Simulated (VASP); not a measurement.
Method: PBE GGA, VASP's PBE PAW potentials (set 64) (plane waves; VASP).

A VASP calculation is set up with these files.

POSCAR:
```
Cd
2.993130
  0.5000000286  -0.8660255537   0.0000000000
  0.5000000286   0.8660255537   0.0000000000
  0.0000000000   0.0000000000   1.9548119768
Cd
2
Cartesian
  0.5000000286   0.3220856039   0.4887029942
  0.5000000286  -0.2886757619   1.4661089826
```

### INCAR
```
ISMEAR  =  1   # Methfessel-Paxton
LMAXMIX  =  4   # l cut-off of mixed one-centre charges
GGA  =  PE   # PBE
EDIFF  =  1E-7   # SCF stop (eV)
ALGO  =  Normal   # blocked Davidson
LASPH  =  .True.
LREAL  =  .False.
SYSTEM  =  Cd
ENCUT  =  480
PREC  =  Accurate
LWAVE  =  .False.
NELM  =  100   # most electronic steps
ISIF  =  2
SIGMA  =  0.1
LCHARG  =  .False.
```

KPOINTS:
```
Automatic mesh
0
Gamma
14 14 6
0 0 0
```

POTCAR, in this order: Cd (PBE.64 set). Program: vasp_std.

### Question
Estimate the energy per atom (σ→0), pressure, band gap (on the k-mesh).

### Answer

```yaml
energy per atom (σ→0): -0.739 eV/atom
band gap (on the k-mesh): none (metal, semimetal or under 0.01 eV)
pressure: 1.04 GPa
```

File OSZICAR:
```
...
DAV:   5    -0.156993392740E+01   -0.11320E-04   -0.11320E-04  8944   0.933E-02    0.408E+00
DAV:   6    -0.148066542388E+01    0.89269E-01   -0.27294E-01  7720   0.665E+00    0.328E+00
DAV:   7    -0.147719625780E+01    0.34692E-02   -0.28357E-02  8200   0.172E+00    0.161E+00
DAV:   8    -0.147774025268E+01   -0.54399E-03   -0.34035E-03  7920   0.816E-01    0.885E-02
DAV:   9    -0.147779011917E+01   -0.49866E-04   -0.35895E-05  9472   0.697E-02    0.344E-02
DAV:  10    -0.147782921578E+01   -0.39097E-04   -0.36101E-05  7944   0.681E-02    0.384E-03
DAV:  11    -0.147782917131E+01    0.44472E-07   -0.27718E-08  7288   0.163E-03
   1 F= -.14778292E+01 E0= -.14778456E+01  d E =0.492408E-04
```

The compound is Cd in the hcp structure. This cell was strained or had an atom moved on purpose.
